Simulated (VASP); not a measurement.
**VASP 6.6.1 run: BeSnP₂**

INCAR

```
EDIFF = 1E-7
LREAL = .TRUE.
LCHARG = .FALSE.
LASPH = .TRUE.
IBRION = -1
ENCUT = 520
PREC = Accurate
ALGO = Normal
ISMEAR = 0
SIGMA = 0.01
NSW = 0
NELM = 120
METAGGA = R2SCAN
NBANDS = 21
LWAVE = .FALSE.
ISIF = 2
```

KPOINTS

```
KPOINTS created by Atomic Simulation Environment
0
Gamma
12 12 4
0 0 0
```

POSCAR

```
Be Sn P
 1.0000000000000000
     3.8178642004045238    0.0000000000287546    0.0000000000000000
    -1.9089321002271642    3.3063673857351037   -0.0000000000000000
     0.0000000000000000   -0.0000000000000000    6.3664146506883261
 Be  Sn  P
   1   1   2
Cartesian
 -0.0000000000166015  2.2042449238329866 -0.1376075471688202
  1.9089321001939614  1.1021224619308705  3.3413082179561027
 -0.0000000000166015  2.2042449238329866  2.1346511045193703
  1.9089321001939614  1.1021224619308705  5.8028738627612775
```

The recommended PBE PAW datasets give the neutral cell 26 valence electrons.

Command

```
mpirun -np 1 vasp_std
```

How does this run end, and what does it give?

It converged. Results: gap between bands v and c on the k mesh 0.91 eV; least direct gap on the k mesh 1.03 eV; pressure -0.1 GPa; largest force 0.09 eV/Å. Band v is the last that the valence electrons fill when counted band by band, and c is the next.

OSZICAR

```
N       E                     dE             d eps       ncg     rms          rms(c)
DAV:   1     0.154343361490E+03    0.15434E+03   -0.12491E+04  2933   0.144E+03
DAV:   2    -0.310007334807E+02   -0.18534E+03   -0.17666E+03  2983   0.379E+02
DAV:   3    -0.517126020266E+02   -0.20712E+02   -0.20311E+02  3566   0.109E+02
DAV:   4    -0.524255963370E+02   -0.71299E+00   -0.71144E+00  3618   0.208E+01
DAV:   5    -0.524431765082E+02   -0.17580E-01   -0.17578E-01  4062   0.353E+00    0.770E+00
DAV:   6    -0.478328187454E+02    0.46104E+01   -0.14555E+00  4030   0.162E+01    0.500E+00
DAV:   7    -0.477672147226E+02    0.65604E-01   -0.66866E-01  3530   0.448E+00    0.179E+00
DAV:   8    -0.477758479238E+02   -0.86332E-02   -0.92365E-02  3465   0.219E+00    0.923E-01
DAV:   9    -0.477765415163E+02   -0.69359E-03   -0.58857E-03  3666   0.456E-01    0.457E-01
DAV:  10    -0.477767478600E+02   -0.20634E-03   -0.11171E-03  3426   0.201E-01    0.134E-01
DAV:  11    -0.477768627579E+02   -0.11490E-03   -0.23979E-04  3468   0.924E-02    0.475E-02
DAV:  12    -0.477768683687E+02   -0.56108E-05   -0.31116E-05  3668   0.313E-02    0.216E-02
DAV:  13    -0.477768747858E+02   -0.64171E-05   -0.12394E-05  3338   0.224E-02    0.689E-03
DAV:  14    -0.477768746433E+02    0.14247E-06   -0.13773E-06  3863   0.746E-03    0.477E-03
DAV:  15    -0.477768748601E+02   -0.21677E-06   -0.26190E-07  3493   0.328E-03    0.155E-03
DAV:  16    -0.477768747416E+02    0.11847E-06   -0.18191E-08  2029   0.100E-03    0.667E-04
DAV:  17    -0.477768747299E+02    0.11680E-07   -0.37537E-09  1944   0.490E-04
   1 F= -.47776875E+02 E0= -.47776875E+02  d E =-.782184E-67
```

On sound settings r²SCAN gives a gap of 0.91 eV on its mesh and a pressure of -0.1 GPa for the intended cell.

Cost: the VASP run behind this (4 atoms in its input) took 2.9 min of wall time on one MPI rank of Intel Xeon 6975P-C. The host was shared with other jobs.
